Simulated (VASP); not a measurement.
# K2Li3F5 (C2/m) in VASP: settings compared

K2Li3F5 is run at these levels: PBE, r2SCAN; tasks: relaxation of cell and atoms, single point.

Everything below comes from runs of VASP 6.6.1. Logs are shortened: lines on timing, memory, paths and dates and some standing lists are left out, and cuts for length are marked.

### Step 1. The cell of the first run

Symmetry: C2/m, No. 12, monoclinic system. Conventional cell: a = 13.357 Å, b = 3.687 Å, c = 8.536 Å, α = 90.00°, β = 114.95°, γ = 90.00°. K (site symmetry m) has 9 F at 3.06 to 4.17 Å and 8 Li at 3.59 to 4.25 Å and 2 K at 3.69 Å within 4.3 Å. Li (site symmetry m) has 4 F at 2.10 to 2.14 Å within 2.8 Å. Within 3.2 Å of Li (site symmetry 2/m) lie 6 F at 2.40 to 2.44 Å and 4 Li at 2.95 Å. Within 2.8 Å of F (site symmetry m) lie 3 Li at 2.10 to 2.44 Å. F (site symmetry m) has 3 Li at 2.14 to 2.40 Å within 2.8 Å. F (site symmetry 2/m) has 2 Li at 2.12 Å within 2.8 Å.

### Step 2. Relaxation of cell and atoms, PBE

Contents of INCAR:

```
SYSTEM = K2Li3F5
ALGO = Normal ; EDIFF = 1E-6
EDIFFG = -0.02 ; ENCUT = 600
GGA = PE ; IBRION = 2
ISIF = 3 ; ISMEAR = 0
LASPH = .True. ; LCHARG = .False.
LREAL = .False. ; LWAVE = .False.
NELM = 100 ; NSW = 80
PREC = Accurate ; SIGMA = 0.03
```

Contents of KPOINTS:

```
k-points
0
Gamma
  6 6 4
  0 0 0
```

Contents of POSCAR:

```
K2Li3F5
1.0
    6.6782853296     -1.8435337220      0.0000000000
    6.6782853296      1.8435337220      0.0000000000
   -3.6007888069      0.0000000000      7.7389770975
K Li F
2 3 5
Direct
    0.1876978100      0.1876978100      0.7265892100
    0.8123021900      0.8123021900      0.2734107900
    0.4523881700      0.4523881700      0.7071257400
    0.5476118300      0.5476118300      0.2928742600
    0.0000000000      0.0000000000      0.0000000000
    0.5976964100      0.5976964100      0.9378758600
    0.4023035900      0.4023035900      0.0621241400
    0.1307880600      0.1307880600      0.2976357200
    0.5000000000      0.5000000000      0.5000000000
    0.8692119400      0.8692119400      0.7023642800
```

Potentials or basis: VASP PAW PBE potentials, release 64 (K_sv, Li_sv, F).

On the command line:

```sh
$ cat potpaw_PBE.64/K_sv/POTCAR potpaw_PBE.64/Li_sv/POTCAR potpaw_PBE.64/F/POTCAR > POTCAR
$ mpirun -np 1 vasp_std > vasp.out
```

OUTCAR:

```text
SYSTEM = K2Li3F5
   EDIFF = 1E-6
   EDIFFG = -0.02
   ENCUT = 600
   GGA = PE
   IBRION = 2
   ISIF = 3
   ISMEAR = 0
   LASPH = .True.
   LREAL = .False.
   NELM = 100
   NSW = 80
   PREC = Accurate

 ion  position               nearest neighbor table
   1  0.188  0.188  0.727-
   2  0.812  0.812  0.273-
   3  0.452  0.452  0.707-   6 2.10   9 2.12  10 2.14  10 2.14
   4  0.548  0.548  0.293-   7 2.10   9 2.12   8 2.14   8 2.14
   5  0.000  0.000  0.000-
   6  0.598  0.598  0.938-   3 2.10
   7  0.402  0.402  0.062-   4 2.10
   8  0.131  0.131  0.298-   4 2.14   4 2.14
   9  0.500  0.500  0.500-   3 2.12   4 2.12
  10  0.869  0.869  0.702-   3 2.14   3 2.14

  LATTYP: Found a base centered monoclinic cell.
 ALAT       =    13.3565706592
 B/A-ratio  =     0.2760489603
 C/A-ratio  =     0.6390605475
 COS(beta)  =    -0.4218525481

  Lattice vectors:

 A1 = (   6.6782853296,  -1.8435337220,   0.0000000000)
 A2 = (   6.6782853296,   1.8435337220,   0.0000000000)
 A3 = (  -3.6007888069,   0.0000000000,   7.7389770975)

Analysis of symmetry for initial positions (statically):
=====================================================================
 Subroutine PRICEL returns:
 Original cell was already a primitive cell.

 Routine SETGRP: Setting up the symmetry group for a
 base centered monoclinic supercell.

 Subroutine GETGRP returns: Found  4 space group operations
 (whereof  4 operations were pure point group operations)
 out of a pool of  4 trial point group operations.

The static configuration has the point symmetry C_2h.

Analysis of symmetry for dynamics (positions and initial velocities):
=====================================================================
 Subroutine PRICEL returns:
 Original cell was already a primitive cell.

 Routine SETGRP: Setting up the symmetry group for a
 base centered monoclinic supercell.

 Subroutine GETGRP returns: Found  4 space group operations
 (whereof  4 operations were pure point group operations)
 out of a pool of  4 trial point group operations.

The dynamic configuration has the point symmetry C_2h.

 Subroutine INISYM returns: Found  4 space group operations
 (whereof  4 operations are pure point group operations),
 and found     1 'primitive' translations
[... 127 lines left out ...]
   EFERMI_NEDOS =   21; number of points for ismear=-14 and -15
   IALGO  =     38    algorithm
   IMIX   =      4    mixing-type and parameters
     AMIX     =   0.40;   BMIX     =  1.00
     AMIX_MAG =   1.60;   BMIX_MAG =  1.00
  volume/ion in A,a.u.               =      19.06       128.60
  Fermi-wavevector in a.u.,A,eV,Ry     =   1.125975  2.127785 17.249743  1.267820
  Thomas-Fermi vector in A             =   2.262655
   LORBIT       =      0    0 simple, 1 ext, 2 COOP (PROOUT), +10 PAW based schemes
   GGA     = PE    functional components
   LHFCALC =     F    Hartree Fock is set to
   AEXX    =    0.0000 exact exchange contribution
   IVDW    =     0    specifies the selected vdW correction
   LEPSILON=     F    determine dielectric tensor
   LRPA    =     F    only Hartree local field effects (RPA)
 conjugate gradient relaxation of ions
 non-spin polarized calculation
 Gauss-broadening in eV      SIGMA  =   0.03
  energy-cutoff  :      600.00
  volume of cell :      190.56
 maximum number of plane-waves:      6398
   NGX = 27   NGY = 27   NGZ = 35

--------------------------------------- Ionic step        1  -------------------------------------------

 number of electron      61.9999997 magnetization

 Free energy of the ion-electron system (eV)
  ---------------------------------------------------
  ext. energy  EPLUGINS =         0.00000000
  ---------------------------------------------------
  free energy    TOTEN  =       -43.41513459 eV

  energy without entropy =      -43.41513459  energy(sigma->0) =      -43.41513459

------------------------ aborting loop because EDIFF is reached ----------------------------------------

  FORCE on cell =-STRESS in cart. coord.  units (eV):
  Direction    XX          YY          ZZ          XY          YZ          ZX
  --------------------------------------------------------------------------------------
  -------------------------------------------------------------------------------------
  Total       -9.5347524     -7.5745166     -8.8857428      0.0000000      0.0000000     -0.9249657
  in kB      -80.1660319    -63.6848146    -74.7093067      0.0000000      0.0000000     -7.7769018
  external PRESSURE =     -72.8533844 kB  Pullay stress =       0.0000000 kB
[... 113 lines left out ...]
  FREE ENERGIE OF THE ION-ELECTRON SYSTEM (eV)
  ---------------------------------------------------
  free  energy   TOTEN  =       -45.2787933673 eV

  energy  without entropy=      -45.2787933673  energy(sigma->0) =      -45.27879337

[... ionic steps 4 to 15 ...]

--------------------------------------- Ionic step       16  -------------------------------------------

 number of electron      61.9999994 magnetization

------------------------ aborting loop because EDIFF is reached ----------------------------------------
[... 83 lines left out ...]
--------------------------------------- Ionic step       18  -------------------------------------------

 number of electron      61.9999996 magnetization

 Free energy of the ion-electron system (eV)
  ---------------------------------------------------
  ext. energy  EPLUGINS =         0.00000000
  ---------------------------------------------------
  free energy    TOTEN  =       -45.39505840 eV

  energy without entropy =      -45.39505840  energy(sigma->0) =      -45.39505840

 E-fermi :  -2.0863     XC(G=0):  -8.7954

 val. band max:       -2.3375477274   @ k =   0.0000   0.0000   0.0000
 cond. band min:       4.4163190474   @ k =   0.0000   0.0000   0.0000
 fundamental gap:      6.7538667748
 Fermi energy:        -2.0862742221

 k-point     1 :       0.0000    0.0000    0.0000
  band No.  band energies     occupation
      1     -43.7734      2.00000
      2     -43.2588      2.00000
      3     -43.2575      2.00000
      4     -28.5907      2.00000
      5     -28.5647      2.00000
      6     -21.7378      2.00000
[... 949 lines left out ...]
     36       8.5295      0.00000
     37       8.6635      0.00000

 [... further k-points ...]

------------------------ aborting loop because EDIFF is reached ----------------------------------------

  FORCE on cell =-STRESS in cart. coord.  units (eV):
  Direction    XX          YY          ZZ          XY          YZ          ZX
  --------------------------------------------------------------------------------------
  -------------------------------------------------------------------------------------
  Total        0.0062772      0.0403855     -0.0110390      0.0000000      0.0000000      0.0049540
  in kB        0.0761306      0.4897990     -0.1338815      0.0000000      0.0000000      0.0600820
  external PRESSURE =       0.1440160 kB  Pullay stress =       0.0000000 kB
[... 25 lines left out ...]
  FREE ENERGIE OF THE ION-ELECTRON SYSTEM (eV)
  ---------------------------------------------------
  free  energy   TOTEN  =       -45.3950583957 eV

  energy  without entropy=      -45.3950583957  energy(sigma->0) =      -45.39505840

 reached required accuracy - stopping structural energy minimisation
```

OSZICAR:

```text
N       E                     dE             d eps       ncg     rms          rms(c)
DAV:   1     0.608294722275E+03    0.60829E+03   -0.32242E+04  3478   0.179E+03
DAV:   2     0.881142260476E+01   -0.59948E+03   -0.58348E+03  4373   0.456E+02
DAV:   3    -0.416971720048E+02   -0.50509E+02   -0.50334E+02  4181   0.131E+02
[... 171 lines left out ...]
DAV:   2    -0.453951214992E+02   -0.11289E-02   -0.13749E-02  3851   0.745E-01    0.649E-02
DAV:   3    -0.453950925116E+02    0.28988E-04   -0.44769E-04  5908   0.114E-01    0.391E-02
DAV:   4    -0.453950569047E+02    0.35607E-04   -0.91961E-05  4533   0.836E-02    0.118E-02
DAV:   5    -0.453950580072E+02   -0.11024E-05   -0.21365E-05  4628   0.279E-02    0.723E-03
DAV:   6    -0.453950583957E+02   -0.38854E-06   -0.54090E-06  3838   0.163E-02
  18 F= -.45395058E+02 E0= -.45395058E+02  d E =-.278911E-03
```

CONTCAR:

```text
K2Li3F5
   1.00000000000000
     5.8038707203820366   -1.6532677883146656   -0.0919831926201854
     5.8038707203820366    1.6532677883146656   -0.0919831926201854
    -3.2350323859868455    0.0000000000000000    6.9350569194221636
  K               Li              F
     2     3     5
Direct
     0.1923628569976293    0.1923628569976293    0.7387784894584648
     0.8076371430023708    0.8076371430023708    0.2612215105415354
     0.4476216305938897    0.4476216305938897    0.6955821062850303
     0.5523783694061103    0.5523783694061103    0.3044178937149698
     0.0000000000000000    0.0000000000000000    0.0000000000000000
     0.5942682407444482    0.5942682407444482    0.9289898442198106
     0.4057317592555517    0.4057317592555517    0.0710101557801894
     0.1285279679381459    0.1285279679381459    0.2912914276714457
     0.5000000000000000    0.5000000000000000    0.5000000000000000
     0.8714720320618541    0.8714720320618541    0.7087085723285544

  0.00000000E+00  0.00000000E+00  0.00000000E+00
  0.00000000E+00  0.00000000E+00  0.00000000E+00
  0.00000000E+00  0.00000000E+00  0.00000000E+00
  0.00000000E+00  0.00000000E+00  0.00000000E+00
  0.00000000E+00  0.00000000E+00  0.00000000E+00
  0.00000000E+00  0.00000000E+00  0.00000000E+00
  0.00000000E+00  0.00000000E+00  0.00000000E+00
  0.00000000E+00  0.00000000E+00  0.00000000E+00
  0.00000000E+00  0.00000000E+00  0.00000000E+00
  0.00000000E+00  0.00000000E+00  0.00000000E+00
```

It took 80 min on 1 thread of AMD EPYC 9R45 (Zen 5), shared host; peak memory 0.74 GiB.

What came out:

```
Free energy                           : -45.3951 eV
Relaxed volume                        : 13.21 Å³/atom
Relaxed cell                          : a = 6.035 Å, b = 6.035 Å, c = 7.652 Å, α = 114.86°, β = 114.86°, γ = 31.80°
Space group after relaxing (to 0.1 Å) : C2/m (No. 12)
Energy gained by relaxing             : 198.0 meV/atom
Ionic steps                           : 18
Pressure after relaxing               : 0.0 GPa
Largest force after relaxing          : 0.012 eV/Å
Band gap on the k mesh                : 6.75 eV
```

Forces in eV/Å, atoms in the order of the input:
```
K   -0.005  0.000 -0.009
K    0.005  0.000  0.009
Li  -0.009  0.000 -0.004
Li   0.009  0.000  0.004
Li   0.000  0.000  0.000
F   -0.007  0.000  0.001
F    0.007  0.000 -0.001
F    0.010  0.000 -0.007
F    0.000  0.000  0.000
F   -0.010  0.000  0.007
```

Step by step:
```
step  energy change (eV)  largest force (eV/Å)  pressure (GPa)  volume (Å³)
   1              0.0000                0.7381           -7.29       190.56
   2             -1.0727                0.4692           -6.24       167.64
   3             -1.8637                0.2947           -2.33       141.90
   4             -1.9049                0.6278            0.53       132.61
   5             -1.9132                0.4802           -0.48       135.48
   6             -1.9571                0.1792           -0.30       133.68
   7             -1.9640                0.1556           -0.12       132.54
   8             -1.9704                0.1056            0.02       132.02
   9             -1.9736                0.0549            0.25       131.19
  10             -1.9737                0.0463            0.22       131.30
  11             -1.9758                0.0426            0.06       131.82
  12             -1.9769                0.0406           -0.13       132.43
  13             -1.9771                0.0407           -0.20       132.67
  14             -1.9786                0.0243           -0.06       132.34
  15             -1.9789                0.0276            0.04       132.10
  16             -1.9795                0.0233            0.01       132.14
  17             -1.9796                0.0222           -0.01       132.16
  18             -1.9799                0.0118            0.01       132.10
```

Final structure:
```yaml
crystal:
  lattice:
    - [5.80387, -1.65327, -0.09198]
    - [5.80387, 1.65327, -0.09198]
    - [-3.23503, 0.00000, 6.93506]
  atoms:
    - { symbol: K, position: [0.19236, 0.19236, 0.73878] }
    - { symbol: K, position: [0.80764, 0.80764, 0.26122] }
    - { symbol: Li, position: [0.44762, 0.44762, 0.69558] }
    - { symbol: Li, position: [0.55238, 0.55238, 0.30442] }
    - { symbol: Li, position: [0.00000, 0.00000, 0.00000] }
    - { symbol: F, position: [0.59427, 0.59427, 0.92899] }
    - { symbol: F, position: [0.40573, 0.40573, 0.07101] }
    - { symbol: F, position: [0.12853, 0.12853, 0.29129] }
    - { symbol: F, position: [0.50000, 0.50000, 0.50000] }
    - { symbol: F, position: [0.87147, 0.87147, 0.70871] }
```

Caveat: the cutoff is under 1.25 times the usual one of these potentials, so pressure, stress and relaxed cells hold a basis-set (Pulay) error; the volume moved by over 15 % at a fixed basis, so the end points are rough. A k mesh can miss the band edges.

### Step 3. Single point, r2SCAN

This run uses another cell than the first one, of 13.26 Å³/atom.

Contents of POSCAR:

```
K2Li3F5
1.0
    3.3150475130      0.0000000000      0.0000000000
    1.6575237560      5.8005442540      0.0000000000
    1.6575237560      2.4412291970      6.8947828150
K Li F
2 3 5
Direct
    0.8080799680      0.6446455311      0.7391945329
    0.1919200320      0.3553544689      0.2608054671
    0.5528169615      0.1990168645      0.6953492125
    0.4471830385      0.8009831355      0.3046507875
    0.0000000000      0.0000000000      0.0000000000
    0.4058294985      0.2600090314      0.9283319716
    0.5941705015      0.7399909686      0.0716680284
    0.8710694803      0.9673278335      0.2905332059
    0.5000000000      0.5000000000      0.5000000000
    0.1289305197      0.0326721665      0.7094667941
```

Contents of INCAR.step1:

```
SYSTEM = K2Li3F5
PREC = Accurate
ENCUT = 520
ISMEAR = 0
SIGMA = 0.01
LREAL = .FALSE.
LASPH = .TRUE.
NELM = 80
NBANDS = 42
GGA = PE
ALGO = Normal
EDIFF = 1E-4
LWAVE = .TRUE.
LCHARG = .FALSE.
KPAR = 4
```

Contents of INCAR.step2:

```
SYSTEM = K2Li3F5
PREC = Accurate
ENCUT = 520
EDIFF = 1E-7
ISMEAR = 0
SIGMA = 0.01
LREAL = .FALSE.
LASPH = .TRUE.
NELM = 80
ALGO = Normal
ISIF = 2
LWAVE = .FALSE.
LCHARG = .TRUE.
METAGGA = R2SCAN
LMIXTAU = .TRUE.
LVHAR = .TRUE.
NBANDS = 42
ISTART = 1
KPAR = 4
```

Contents of KPOINTS:

```
regular mesh
0
G
  8 8 8
  0 0 0
```

Potentials or basis: VASP PAW PBE potentials, release 64 (K_sv, Li_sv, F).

On the command line:

```sh
$ cat potpaw_PBE.64/K_sv/POTCAR potpaw_PBE.64/Li_sv/POTCAR potpaw_PBE.64/F/POTCAR > POTCAR
$ cp INCAR.step1 INCAR
$ mpirun -np 4 vasp_std > vasp.out
$ cp INCAR.step2 INCAR
$ mpirun -np 4 vasp_std > vasp.out
```

It took 19 min on 4 MPI ranks of AMD EPYC 9R45 (Zen 5), shared host; peak memory 0.72 GiB.

It converged, with:

```yaml
Free_energy: -65.2477 eV
Largest_force: 0.083 eV/Å
Band_gap_on_the_k_mesh: 7.54 eV
```

Forces on the atoms (eV/Å):
```
K    0.000 -0.008 -0.004
K    0.000  0.008  0.004
Li   0.000  0.010  0.035
Li   0.000 -0.010 -0.035
Li   0.000  0.000  0.000
F    0.000 -0.079 -0.027
F    0.000  0.079  0.027
F    0.000 -0.064 -0.054
F    0.000  0.000  0.000
F    0.000  0.064  0.054
```

Levels at points of the mesh, in eV from the valence-band top:
```csv
k point,band 29,band 30,band 31,band 32,band 33,band 34
"(0.00, 0.00, 0.00)",-0.19,-0.17,0.00,7.54,9.97,10.27
"(0.50, 0.00, 0.00)",-0.41,-0.36,-0.06,10.13,10.38,10.73
"(0.00, 0.50, 0.00)",-0.25,-0.22,-0.17,8.94,9.06,10.14
"(0.50, 0.50, 0.00)",-0.35,-0.33,-0.14,10.01,10.43,10.92
"(0.00, 0.00, 0.50)",-0.23,-0.19,-0.08,8.38,8.84,9.94
"(0.00, 0.50, 0.50)",-0.28,-0.18,-0.09,8.56,9.55,10.11
```

Caveat: the cutoff is under 1.25 times the usual one of these potentials, so pressure, stress and relaxed cells hold a basis-set (Pulay) error; the PAW data sets were made with another functional, which shifts forces and pressure a little. A k mesh can miss the band edges.
